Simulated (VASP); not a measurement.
Computed with LDA (Ceperley-Alder, Perdew-Zunger), VASP's LDA PAW potentials (set 64) (plane waves; VASP).

The input files of a VASP run:

File KPOINTS:
```
Automatic mesh
0
Gamma
3 3 3
0 0 0
```

### INCAR
```
LCHARG = F
NELM = 100
ALGO = Normal   # blocked Davidson
LWAVE = F
LREAL = F   # projection in real space or not
ISIF = 2
ISMEAR = -1   # Fermi-Dirac
SYSTEM = BeI2
LASPH = T   # aspherical one-centre terms
LMAXMIX = 4
EDIFF = 1E-8   # SCF stop (eV)
SIGMA = 0.01
ENCUT = 300   # plane-wave cut-off (eV)
NSW = 1
IBRION = 8
PREC = Accurate
LEPSILON = T
```

### POSCAR
```
BeI2
1.0
 -3.1815740000   5.8962040000   3.0965900000
  3.1815740000  -5.8962040000   3.0965900000
  3.1815740000   5.8962040000  -3.0965900000
Be I
2 4
Cart
  0.0000000000   0.0000000000   1.5482950000
 -0.0000000000  -0.0000000000   4.6448850000
  1.8264143704   7.2566941110   0.0000000000
  1.3551596296  -1.3604901110   3.0965900000
  1.8264143704   4.5357138890   3.0965900000
  1.3551596296   1.3604901110  -0.0000000000
```

POTCAR, in this order: Be I (LDA.64 set). Program: vasp_std.

The resulting files:

### OUTCAR
```


   1 f  =   13.467708 THz    84.620105 2PiTHz  449.234383 cm-1    55.697940 meV
             X         Y         Z           dx          dy          dz
      0.000000  0.000000  1.548295    -0.000000    0.000000   -0.700850
      0.000000  0.000000  4.644885    -0.000000    0.000000    0.700850
      1.826414  7.256694  0.000000    -0.049314    0.044412    0.000000
      1.355160 -1.360490  3.096590     0.049314   -0.044412    0.000000
      1.826414  4.535714  3.096590     0.049314    0.044412   -0.000000
      1.355160  1.360490  0.000000    -0.049314   -0.044412   -0.000000

   2 f  =   12.325698 THz    77.444645 2PiTHz  411.141034 cm-1    50.974969 meV
             X         Y         Z           dx          dy          dz
      0.000000  0.000000  1.548295     0.000000    0.691390    0.000000
      0.000000  0.000000  4.644885     0.000000    0.691390   -0.000000
      1.826414  7.256694  0.000000     0.050030   -0.092126    0.000000
      1.355160 -1.360490  3.096590     0.050030   -0.092126    0.000000
      1.826414  4.535714  3.096590    -0.050030   -0.092126    0.000000
      1.355160  1.360490  0.000000    -0.050030   -0.092126    0.000000

   3 f  =   12.098447 THz    76.016783 2PiTHz  403.560746 cm-1    50.035133 meV
             X         Y         Z           dx          dy          dz
      0.000000  0.000000  1.548295    -0.690970    0.000000    0.000000
      0.000000  0.000000  4.644885    -0.690970    0.000000   -0.000000
      1.826414  7.256694  0.000000     0.092060   -0.052961    0.000000
      1.355160 -1.360490  3.096590     0.092060   -0.052961   -0.000000
      1.826414  4.535714  3.096590     0.092060    0.052961   -0.000000
      1.355160  1.360490  0.000000     0.092060    0.052961    0.000000

   4 f  =    9.662007 THz    60.708182 2PiTHz  322.289873 cm-1    39.958834 meV
             X         Y         Z           dx          dy          dz
      0.000000  0.000000  1.548295     0.000000    0.000000    0.694861
      0.000000  0.000000  4.644885    -0.000000   -0.000000    0.694861
      1.826414  7.256694  0.000000    -0.000000    0.000000   -0.092650
      1.355160 -1.360490  3.096590    -0.000000    0.000000   -0.092650
      1.826414  4.535714  3.096590     0.000000    0.000000   -0.092650
      1.355160  1.360490  0.000000     0.000000   -0.000000   -0.092650

   5 f  =    9.120946 THz    57.308597 2PiTHz  304.242025 cm-1    37.721187 meV
             X         Y         Z           dx          dy          dz
      0.000000  0.000000  1.548295     0.700848    0.000000   -0.000000
      0.000000  0.000000  4.644885    -0.700848   -0.000000   -0.000000
      1.826414  7.256694  0.000000    -0.000000    0.000000    0.066376
      1.355160 -1.360490  3.096590    -0.000000    0.000000   -0.066376
      1.826414  4.535714  3.096590     0.000000    0.000000   -0.066376
      1.355160  1.360490  0.000000     0.000000    0.000000    0.066376

   6 f  =    9.078485 THz    57.041801 2PiTHz  302.825649 cm-1    37.545578 meV
             X         Y         Z           dx          dy          dz
      0.000000  0.000000  1.548295     0.000000   -0.700927    0.000000
      0.000000  0.000000  4.644885    -0.000000    0.700927    0.000000
      1.826414  7.256694  0.000000    -0.000000    0.000000    0.065958
      1.355160 -1.360490  3.096590     0.000000    0.000000   -0.065958
      1.826414  4.535714  3.096590     0.000000   -0.000000    0.065958
      1.355160  1.360490  0.000000    -0.000000    0.000000   -0.065958

   7 f  =    3.699448 THz    23.244318 2PiTHz  123.400305 cm-1    15.299681 meV
             X         Y         Z           dx          dy          dz
      0.000000  0.000000  1.548295    -0.000000    0.000000   -0.000000
      0.000000  0.000000  4.644885    -0.000000    0.000000    0.000000
      1.826414  7.256694  0.000000    -0.354442    0.352663   -0.000000
      1.355160 -1.360490  3.096590     0.354442   -0.352663   -0.000000
      1.826414  4.535714  3.096590    -0.354442   -0.352663   -0.000000
      1.355160  1.360490  0.000000     0.354442    0.352663   -0.000000

   8 f  =    3.180197 THz    19.981765 2PiTHz  106.079940 cm-1    13.152230 meV
             X         Y         Z           dx          dy          dz
      0.000000  0.000000  1.548295    -0.000000   -0.000000    0.000000
      0.000000  0.000000  4.644885    -0.000000    0.000000   -0.000000
      1.826414  7.256694  0.000000    -0.000000    0.000000    0.500000
      1.355160 -1.360490  3.096590     0.000000   -0.000000    0.500000
      1.826414  4.535714  3.096590     0.000000    0.000000   -0.500000
      1.355160  1.360490  0.000000    -0.000000    0.000000   -0.500000

   9 f  =    3.047222 THz    19.146259 2PiTHz  101.644380 cm-1    12.602291 meV
             X         Y         Z           dx          dy          dz
      0.000000  0.000000  1.548295     0.000000    0.000000    0.093742
      0.000000  0.000000  4.644885     0.000000    0.000000   -0.093742
      1.826414  7.256694  0.000000    -0.351372    0.349491   -0.000000
      1.355160 -1.360490  3.096590     0.351372   -0.349491    0.000000
      1.826414  4.535714  3.096590     0.351372    0.349491    0.000000
      1.355160  1.360490  0.000000    -0.351372   -0.349491    0.000000

  10 f  =    2.251097 THz    14.144059 2PiTHz   75.088508 cm-1     9.309784 meV
             X         Y         Z           dx          dy          dz
      0.000000  0.000000  1.548295    -0.000000    0.093279    0.000000
      0.000000  0.000000  4.644885    -0.000000   -0.093279    0.000000
      1.826414  7.256694  0.000000    -0.000000    0.000000    0.495630
      1.355160 -1.360490  3.096590     0.000000    0.000000   -0.495630
      1.826414  4.535714  3.096590    -0.000000   -0.000000    0.495630
      1.355160  1.360490  0.000000     0.000000   -0.000000   -0.495630

  11 f  =    2.216745 THz    13.928218 2PiTHz   73.942648 cm-1     9.167716 meV
             X         Y         Z           dx          dy          dz
      0.000000  0.000000  1.548295     0.093870    0.000000    0.000000
      0.000000  0.000000  4.644885    -0.093870   -0.000000    0.000000
      1.826414  7.256694  0.000000    -0.000000   -0.000000   -0.495575
      1.355160 -1.360490  3.096590    -0.000000   -0.000000    0.495575
      1.826414  4.535714  3.096590     0.000000    0.000000    0.495575
      1.355160  1.360490  0.000000     0.000000    0.000000   -0.495575

  12 f  =    2.054969 THz    12.911749 2PiTHz   68.546376 cm-1     8.498664 meV
             X         Y         Z           dx          dy          dz
      0.000000  0.000000  1.548295    -0.073553    0.000000    0.000000
      0.000000  0.000000  4.644885    -0.073553    0.000000   -0.000000
      1.826414  7.256694  0.000000     0.009995    0.497187   -0.000000
      1.355160 -1.360490  3.096590     0.009995    0.497187    0.000000
      1.826414  4.535714  3.096590     0.009995   -0.497187   -0.000000
      1.355160  1.360490  0.000000     0.009995   -0.497187    0.000000

...
```
(Selected blocks of OUTCAR.)

The structure comes from a computed database's BeI2 entry (Ibam), a phase known from measurement. The cell was not relaxed at this level. The k-mesh is coarse (spacing up to 0.47 per Å, 2π included), so the numbers may not be converged in it. The run is one of a series of settings (EDIFF = 1E-8, GGA removed, IBRION = 8, LEPSILON = .TRUE., NSW = 1, POTCAR Be I (LDA.64 set) against the base run), some of them coarse on purpose.
